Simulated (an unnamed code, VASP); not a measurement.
# Cross-check of PbICl (1T-PbClI 5 layers, AA) between VASP and the unnamed code, part 2 of 2

One calculation is typed for both programs; each brings its own data sets. How far apart do they land? Of the first pair: The structure shown is the start of the unnamed-code relaxation below; VASP solves that cell, so the two are compared at the walk's first step.

VASP 6.6.1 and the unnamed code.

So far: The starting structure; the unnamed code: relaxation, PBE with D3(BJ).

## 3. VASP: single point, PBE with D3(BJ), start cell, pair 1

Level of this step: PBE with D3(BJ); plane waves and PAW (I, Pb_d, Cl) (VASP).

The same cell, functional, mesh and smearing now go to VASP, with its own data sets.

Lines of VASP's logs that name or quote its potential files are left out.

File INCAR:

```
SYSTEM = PbICl
PREC = Accurate
ENCUT = 400
EDIFF = 1E-06
NELM = 120
ISMEAR = -1
SIGMA = 0.05
LREAL = .FALSE.
ALGO = Normal
GGA = PE
IVDW = 12
NBANDS = 86
LORBIT = 11
LWAVE = .FALSE.
LCHARG = .FALSE.
ISIF = 2
LDIPOL = .TRUE.
IDIPOL = 3
DIPOL = 0.5 0.5 0.501
LVHAR = .TRUE.
LASPH = .TRUE.
GGA_COMPAT = .FALSE.
EFERMI = MIDGAP
NELMDL = -8
KPAR = 4
```

File POSCAR:

```
PbICl
1.0
    4.0173210000      0.0000000000      0.0000000000
   -2.0086610000      3.4791020000      0.0000000000
    0.0000000000      0.0000000000     81.1881230000
I Pb Cl
5 5 5
Direct
    0.6666668805      0.3333334291      0.3454938846
    0.6666668805      0.3333334291      0.4151792621
    0.6666668805      0.3333334291      0.4848646273
    0.6666668805      0.3333334291      0.5545500048
    0.6666668805      0.3333334291      0.6242353823
    0.0000002138      0.0000000958      0.3647478955
    0.0000002138      0.0000000958      0.4344332730
    0.0000002138      0.0000000958      0.5041186505
    0.0000002138      0.0000000958      0.5738040156
    0.0000002138      0.0000000958      0.6434893931
    0.3333335472      0.6666667624      0.3757646300
    0.3333335472      0.6666667624      0.4454499952
    0.3333335472      0.6666667624      0.5151353727
    0.3333335472      0.6666667624      0.5848207502
    0.3333335472      0.6666667624      0.6545061154
```

File KPOINTS:

```
Automatic mesh
0
Gamma
12 12 1
0 0 0
```

Potentials, in the order of the species: I, Pb_d and Cl (PBE family, release 64).

Launch:

```bash
$ mpirun -np 4 vasp_std
```

Numbers of over 12 decimals in the logs are rounded to 6 here.

Log:

```text
[banner, memory and clock lines left out]
running    4 mpi-ranks, on    1 nodes
 distrk:  each k-point on    1 cores,    4 groups
 distr:  one band on    1 cores,    1 groups

 POSCAR found type information on POSCAR I PbCl
 POSCAR found :  3 types and      15 ions
 LDA part: xc-table for (Slater+PW92), standard interpolation
|                                                                             |
|           W    W    AA    RRRRR   N    N  II  N    N   GGGG   !!!           |
|           W    W   A  A   R    R  NN   N  II  NN   N  G    G  !!!           |
|           W    W  A    A  R    R  N N  N  II  N N  N  G       !!!           |
|           W WW W  AAAAAA  RRRRR   N  N N  II  N  N N  G  GGG   !            |
|           WW  WW  A    A  R   R   N   NN  II  N   NN  G    G                |
|           W    W  A    A  R    R  N    N  II  N    N   GGGG   !!!           |
|                                                                             |
|     One of the lattice vectors is very long (>50 A), but AMIN is rather     |
|     large. This can spoil convergence since charge sloshing might occur     |
|     along the long lattice vector. If problems with convergence are         |
|     observed, try to decrease AMIN to a smaller value (e.g. 0.01).          |
|     Note: This warning only applies if the self-consistency cycle is        |
|     used.                                                                   |
|                                                                             |

 POSCAR, INCAR and KPOINTS ok, starting setup
 FFT: planning ... GRIDC
 FFT: planning ... GRID_SOFT
 FFT: planning ... GRID
 WAVECAR not read
 entering main loop
       N       E                     dE             d eps       ncg     rms          rms(c)
DAV:   1     0.137404176256E+04    0.13740E+04   -0.49916E+04  3892   0.108E+03
DAV:   2     0.174828315387E+03   -0.11992E+04   -0.11634E+04  4180   0.316E+02
DAV:   3    -0.223781393309E+02   -0.19721E+03   -0.19527E+03  4400   0.168E+02
DAV:   4    -0.310440154350E+02   -0.86659E+01   -0.86168E+01  4144   0.389E+01
DAV:   5    -0.314504741162E+02   -0.40646E+00   -0.40589E+00  4912   0.800E+00
DAV:   6    -0.314604338401E+02   -0.99597E-02   -0.99552E-02  4648   0.119E+00
DAV:   7    -0.314606600975E+02   -0.22626E-03   -0.22622E-03  5044   0.196E-01
DAV:   8    -0.314606651040E+02   -0.50065E-05   -0.50055E-05  4622   0.269E-02    0.268E+01
DAV:   9    -0.302432736562E+02    0.12174E+01   -0.18142E+00  5284   0.915E+00    0.158E+01
DAV:  10    -0.302025326045E+02    0.40741E-01   -0.24138E+00  4652   0.755E+00    0.290E+00
DAV:  11    -0.301971842984E+02    0.53483E-02   -0.56471E-01  4396   0.421E+00    0.204E+00
DAV:  12    -0.301763718411E+02    0.20812E-01   -0.88205E-02  4846   0.196E+00    0.998E-01
DAV:  13    -0.301821009453E+02   -0.57291E-02   -0.49604E-02  4842   0.921E-01    0.431E-01
DAV:  14    -0.301790033812E+02    0.30976E-02   -0.13056E-02  4416   0.632E-01    0.276E-01
[...]
DAV:  23    -0.301791640478E+02   -0.67672E-05   -0.16927E-06  2912   0.475E-03    0.116E-02
DAV:  24    -0.301791872680E+02   -0.23220E-04   -0.10222E-06  2392   0.606E-03    0.566E-03
DAV:  25    -0.301792826037E+02   -0.95336E-04   -0.10835E-05  3668   0.138E-02    0.138E-02
DAV:  26    -0.301792853073E+02   -0.27037E-05   -0.35541E-06  3232   0.670E-03    0.141E-02
DAV:  27    -0.301792875981E+02   -0.22908E-05   -0.19227E-07  2494   0.241E-03    0.137E-02
DAV:  28    -0.301793126661E+02   -0.25068E-04   -0.13650E-06  2698   0.891E-03    0.684E-03
DAV:  29    -0.301793399835E+02   -0.27317E-04   -0.35111E-06  2960   0.546E-03    0.376E-03
DAV:  30    -0.301793401215E+02   -0.13801E-06   -0.47041E-07  2664   0.312E-03
   1 F= -.35272402E+02 E0= -.35271439E+02  d E =-.192531E-02
```

OUTCAR, selected parts (step 3):

```text
ion  position               nearest neighbor table
   1  0.667  0.333  0.345-   6 2.80   6 2.80   6 2.80
   2  0.667  0.333  0.415-   7 2.80   7 2.80   7 2.80
   3  0.667  0.333  0.485-   8 2.80   8 2.80   8 2.80
   4  0.667  0.333  0.555-   9 2.80   9 2.80   9 2.80
   5  0.667  0.333  0.624-  10 2.80  10 2.80  10 2.80
   6  0.000  0.000  0.365-  11 2.49  11 2.49  11 2.49   1 2.80   1 2.80   1 2.80
   7  0.000  0.000  0.434-  12 2.49  12 2.49  12 2.49   2 2.80   2 2.80   2 2.80
   8  0.000  0.000  0.504-  13 2.49  13 2.49  13 2.49   3 2.80   3 2.80   3 2.80
   9  0.000  0.000  0.574-  14 2.49  14 2.49  14 2.49   4 2.80   4 2.80   4 2.80
  10  0.000  0.000  0.643-  15 2.49  15 2.49  15 2.49   5 2.80   5 2.80   5 2.80
  11  0.333  0.667  0.376-   6 2.49   6 2.49   6 2.49
  12  0.333  0.667  0.445-   7 2.49   7 2.49   7 2.49
  13  0.333  0.667  0.515-   8 2.49   8 2.49   8 2.49
  14  0.333  0.667  0.585-   9 2.49   9 2.49   9 2.49
  15  0.333  0.667  0.655-  10 2.49  10 2.49  10 2.49

  LATTYP: Found a hexagonal cell.
 ALAT       =     4.0173210000
 C/A-ratio  =    20.2095184826

 Subroutine GETGRP returns: Found  6 space group operations
 (whereof  6 operations were pure point group operations)

The static configuration has the point symmetry C_3v.

 Found     19 irreducible k-points:

   k-points           NKPTS =     19   k-points in BZ     NKDIM =     19   number of bands    NBANDS=     86

   dimension x,y,z NGX =    28 NGY =   28 NGZ =  540
   dimension x,y,z NGXF=    56 NGYF=   56 NGZF= 1080

   ENCUT  =  400.0 eV  29.40 Ry    5.42 a.u.   6.55  6.55132.40*2*pi/ulx,y,z

   NELECT =     140.0000    total number of electrons

 k-points in reciprocal lattice and weights: Automatic mesh
   0.00000000  0.00000000  0.00000000       0.007
   0.08333333  0.00000000  0.00000000       0.042
   0.16666667  0.00000000  0.00000000       0.042
   0.25000000  0.00000000  0.00000000       0.042
   0.33333333  0.00000000  0.00000000       0.042
   0.41666667  0.00000000  0.00000000       0.042
   0.50000000  0.00000000  0.00000000       0.021
   0.08333333  0.08333333  0.00000000       0.042
   0.16666667  0.08333333  0.00000000       0.083
[...]
0.33333333  0.25000000  0.00000000       0.083
   0.33333333  0.33333333  0.00000000       0.014

 dipolmoment           0.000000      0.000000     -0.181685 electrons x Angstroem

 average (electrostatic) potential at core
       1 -96.0706       2 -96.5284       3 -96.9708       4 -97.4130       5 -97.8545
       6 -96.9982       7 -97.4420       8 -97.8844       9 -98.3268      10 -98.7723
      11 -96.3594      12 -96.8004      13 -97.2426      14 -97.6849      15 -98.1498

 E-fermi :   0.0713

 k-point     1 :       0.0000    0.0000    0.0000
  band No.  band energies     occupation
    ...
     67      -1.9514      2.00000
     68      -1.9514      2.00000
     69      -1.5847      2.00000
     70      -1.2716      2.00000
     71       0.0958      0.75983
     72       0.5351      0.00019
     73       0.9776      0.00000
     74       1.4201      0.00000
     75       1.4732      0.00000
     76       1.4732      0.00000
    ...

 k-point     2 :       0.0833    0.0000    0.0000
  band No.  band energies     occupation
    ...
     66      -2.2515      2.00000
     67      -1.9550      2.00000
     68      -1.8094      2.00000
     69      -1.3769      2.00000
     70      -1.0110      2.00000
     71       0.2978      0.02131
     72       0.7486      0.00000
     73       1.1910      0.00000
     74       1.5085      0.00000
     75       1.6335      0.00000
    ...

 k-point     3 :       0.1667    0.0000    0.0000
  band No.  band energies     occupation
    ...
     66      -1.9947      2.00000
     67      -1.9719      2.00000
     68      -1.5523      2.00000
     69      -1.1101      2.00000
     70      -0.6776      2.00000
     71       0.4112      0.00223
     72       0.9003      0.00000
     73       1.3426      0.00000
     74       1.7849      0.00000
     75       2.1047      0.00000
    ...

 Edisp (eV)   -5.09306

  Total      91.99566    91.99565    56.98026    -0.00001     0.00000    -0.00000
  in kB     129.89179   129.89179    80.45236    -0.00002     0.00000    -0.00000
  external pressure =      113.41 kB  Pullay stress =        0.00 kB

  energy-cutoff  :      400.00
  volume of cell :     1134.74
      direct lattice vectors                 reciprocal lattice vectors
     4.017321000  0.000000000  0.000000000     0.248922105  0.143715282  0.000000000
    -2.008661000  3.479102000  0.000000000     0.000000000  0.287430492  0.000000000
     0.000000000  0.000000000 81.188123000     0.000000000  0.000000000  0.012317073

 POSITION                                       TOTAL-FORCE (eV/Angst)
 -----------------------------------------------------------------------------------
      2.00866      1.15970     28.05000         0.000000      0.000000     -5.004020
      2.00866      1.15970     33.70762        -0.000000      0.000000     -4.994622
      2.00866      1.15970     39.36525         0.000000      0.000000     -4.997993
      2.00866      1.15970     45.02287         0.000000      0.000000     -4.999355
      2.00866      1.15970     50.68050        -0.000000      0.000000     -5.025144
      0.00000      0.00000     29.61320        -0.000000      0.000000      0.798382
      0.00000      0.00000     35.27082        -0.000000      0.000000      0.765642
      0.00000      0.00000     40.92845        -0.000000      0.000000      0.763904
      0.00000      0.00000     46.58607        -0.000000      0.000000      0.762282
      0.00000      0.00000     52.24370         0.000000      0.000000      0.640886
      0.00000      2.31940     30.50762        -0.000000      0.000000      4.246707
      0.00000      2.31940     36.16525        -0.000000     -0.000000      4.234305
      0.00000      2.31940     41.82287         0.000000      0.000000      4.233659
      0.00000      2.31940     47.48050        -0.000000      0.000000      4.231992
      0.00000      2.31940     53.13812        -0.000000      0.000000      4.343375
 -----------------------------------------------------------------------------------
    total drift:                               -0.006906     -0.003441     -0.001684

  FREE ENERGIE OF THE ION-ELECTRON SYSTEM (eV)
  ---------------------------------------------------
  free  energy   TOTEN  =       -35.2724021490 eV

  energy  without entropy=      -35.2704768390  energy(sigma->0) =      -35.27143949

 vacuum level on the upper side and lower side of the slab         2.748         5.101

 total charge
# of ion       s       p       d       tot
------------------------------------------
    1        1.518   2.885   0.043   4.446
    2        1.519   2.885   0.044   4.448
    3        1.519   2.885   0.044   4.448
    4        1.519   2.885   0.044   4.448
    5        1.520   2.885   0.044   4.448
    6        1.537   0.745   9.931  12.214
    7        1.538   0.745   9.931  12.215
    8        1.538   0.745   9.931  12.215
    9        1.538   0.745   9.931  12.215
   10        1.539   0.746   9.931  12.215
   11        1.624   3.614   0.000   5.237
   12        1.624   3.614   0.000   5.238
   13        1.624   3.614   0.000   5.238
   14        1.624   3.614   0.000   5.238
   15        1.623   3.614   0.000   5.237
--------------------------------------------------
tot         23.404  36.220  49.875 109.499

[... 3 further parts left out ...]
```

## 4. Differences

Known differences besides the potentials themselves: the unnamed code cuts the interaction across the vacuum, VASP repeats the sheet with a dipole correction (LDIPOL); the data sets hold 190 valence electrons in the unnamed code (on its default PAW (the set named soft_2) files) and 140 in VASP; the cutoff is 420 eV in the unnamed code and 400 eV in VASP. Total energies have different zeros and are not compared.

Forces on 8 of the 15 atoms, those with the largest forces and the largest differences (eV/Å; atoms numbered as in POSCAR):

```csv
atom,"unnamed code x, y, z","VASP x, y, z"
I1,"0.000, 0.000, -5.006","0.000, 0.000, -5.004"
I2,"0.000, 0.000, -4.996","0.000, 0.000, -4.995"
I3,"0.000, 0.000, -4.999","0.000, 0.000, -4.998"
I4,"0.000, 0.000, -5.001","0.000, 0.000, -4.999"
I5,"0.000, 0.000, -5.028","0.000, 0.000, -5.025"
Cl11,"0.000, 0.000, 4.249","0.000, 0.000, 4.247"
Cl14,"0.000, 0.000, 4.234","0.000, 0.000, 4.232"
Cl15,"0.000, 0.000, 4.344","0.000, 0.000, 4.343"
```

The forces differ by 1.0 meV/Å r.m.s., which is 0.0 % of the r.m.s. force of 2.204 eV/Å (both taken over all components). Where the cell holds vacuum, a pressure given here is an average over it and none of the material.

## 5. The unnamed code: relaxation, PBE with D3(BJ)

This run makes the geometry at which the two programs are then compared.

The structure compared here is the end of the unnamed-code relaxation.

This is the run of step 2 again, met here at its other cell.

## 6. VASP: single point, PBE with D3(BJ), relaxed cell, pair 2

The same cell, functional, mesh and smearing now go to VASP, with its own data sets.

INCAR is that of step 3.

File POSCAR:

```
PbICl
1.0
    4.4617681424      0.0000000000      0.0000000000
   -2.2308840712      3.8640045571      0.0000000000
    0.0000000000      0.0000000000     81.1881233038
I Pb Cl
5 5 5
Direct
    0.6666666667      0.3333333333      0.3242432800
    0.6666666667      0.3333333333      0.4020517437
    0.6666666667      0.3333333333      0.4796057435
    0.6666666667      0.3333333333      0.5571515386
    0.6666666667      0.3333333333      0.6348355288
    0.0000000000      1.0000000000      0.3484439960
    0.0000000000      1.0000000000      0.4261485869
    0.0000000000      1.0000000000      0.5036958892
    0.0000000000      1.0000000000      0.5812451734
    0.0000000000      1.0000000000      0.6589841885
    0.3333333334      0.6666666666      0.3655455400
    0.3333333334      0.6666666666      0.4432289548
    0.3333333334      0.6666666666      0.5207755432
    0.3333333334      0.6666666666      0.5983337102
    0.3333333334      0.6666666666      0.6763038136
```

KPOINTS is that of step 3.

Launch:

```bash
$ mpirun -np 4 vasp_std
```

Log:

```text
[banner, memory and clock lines left out]
running    4 mpi-ranks, on    1 nodes
[...]
LDA part: xc-table for (Slater+PW92), standard interpolation
 [... a notice as in an earlier step ...]

 POSCAR, INCAR and KPOINTS ok, starting setup
[...]
entering main loop
       N       E                     dE             d eps       ncg     rms          rms(c)
DAV:   1     0.126699677543E+04    0.12670E+04   -0.47423E+04  3964   0.104E+03
DAV:   2     0.150664659339E+03   -0.11163E+04   -0.10881E+04  4176   0.302E+02
DAV:   3    -0.414722662668E+02   -0.19214E+03   -0.19028E+03  4376   0.152E+02
DAV:   4    -0.497918744951E+02   -0.83196E+01   -0.82587E+01  3770   0.381E+01
[...]
DAV:  28    -0.479208793269E+02   -0.49233E-05   -0.32036E-07  2340   0.165E-03    0.355E-03
DAV:  29    -0.479208804954E+02   -0.11684E-05   -0.64257E-08  2136   0.114E-03    0.265E-03
DAV:  30    -0.479208809021E+02   -0.40675E-06   -0.35500E-08  1844   0.944E-04
   1 F= -.51590690E+02 E0= -.51590690E+02  d E =-.438628E-09
```

Parts of OUTCAR (step 6):

```text
 Edisp (eV)   -3.66981

  Total      -0.18222    -0.18222    -0.14467    -0.00000     0.00000     0.00000
  in kB      -0.20858    -0.20858    -0.16559    -0.00000     0.00000     0.00000
  external pressure =       -0.19 kB  Pullay stress =        0.00 kB

 POSITION                                       TOTAL-FORCE (eV/Angst)
 -----------------------------------------------------------------------------------
      2.23088      1.28800     26.32470         0.000000      0.000000     -0.001364
      2.23088      1.28800     32.64183        -0.000000      0.000000     -0.000373
      2.23088      1.28800     38.93829         0.000000      0.000000     -0.000936
      2.23088      1.28800     45.23409        -0.000000      0.000000     -0.000567
      2.23088      1.28800     51.54111         0.000000      0.000000     -0.000566
      0.00000      0.00000     28.28951         0.000000      0.000000      0.000172
      0.00000      0.00000     34.59820        -0.000000      0.000000     -0.000305
      0.00000      0.00000     40.89412        -0.000000      0.000000      0.000780
      0.00000      0.00000     47.19020        -0.000000      0.000000      0.000815
      0.00000      0.00000     53.50169        -0.000000      0.000000      0.000605
      0.00000      2.57600     29.67796         0.000000     -0.000000      0.000177
      0.00000      2.57600     35.98493        -0.000000      0.000000     -0.000094
      0.00000      2.57600     42.28079         0.000000     -0.000000      0.000181
      0.00000      2.57600     48.57759        -0.000000      0.000000      0.000425
      0.00000      2.57600     54.90784        -0.000000      0.000000      0.001050
 -----------------------------------------------------------------------------------
    total drift:                               -0.000003      0.000002     -0.000187

  FREE ENERGIE OF THE ION-ELECTRON SYSTEM (eV)
  ---------------------------------------------------
  free  energy   TOTEN  =       -51.5906898043 eV

  energy  without entropy=      -51.5906898039  energy(sigma->0) =      -51.59068980

[... 1 part as in an earlier step ...]

[... 2 further parts left out ...]
[key lines of the parts left out:]
E-fermi :  -1.9213
```

## 7. Differences

What differs besides the data sets and the points named for the pairs above, as far as they apply: the data sets hold 190 valence electrons in the unnamed code (on its default PAW (the set named soft_2) files) and 140 in VASP. Total energies have different zeros and are not compared.

The two programs side by side:

```csv
quantity,unnamed code,VASP,difference
gap on the k mesh (eV),1.978,2.005,-0.026
```

A gap on the mesh is an upper bound, since the band edges may lie between its points; neither run holds spin-orbit coupling, which can move the band edges of a compound of Pb. Where the cell holds vacuum, a pressure given here is an average over it and none of the material.

## 8. What came out

- r.m.s. force difference (single point, PBE with D3(BJ), start cell, pair 1): 0.047 % of the r.m.s. force
- difference in gap on the k mesh (single point, PBE with D3(BJ), relaxed cell, pair 2): -0.026 eV

**Reading.** The difference in gap on the k mesh is -0.026 eV (single point, PBE with D3(BJ), relaxed cell, pair 2), within the 0.08 eV picked in this series as the mark of a large difference. The data sets hold unlike numbers of valence electrons (190 in the unnamed code and 140 in VASP), so part of the differences may come from the potentials. How closely two codes agree says nothing of how well the functional describes the real material.

[Lines on the potential files, build, host, timing and source positions are cut from VASP's logs without a mark.]

[Logs are printed without paths, hosts, clocks, repeated set-up lines and the standing remarks that a program may print on its own settings, such as how far it seeks lower states.]

[Hosts, paths, dates, database ids (printed as entryN), source tags and the programs' standing remarks are cut or masked in the printed files.]

[VASP runs that did not converge can be left out without a line of their own.]
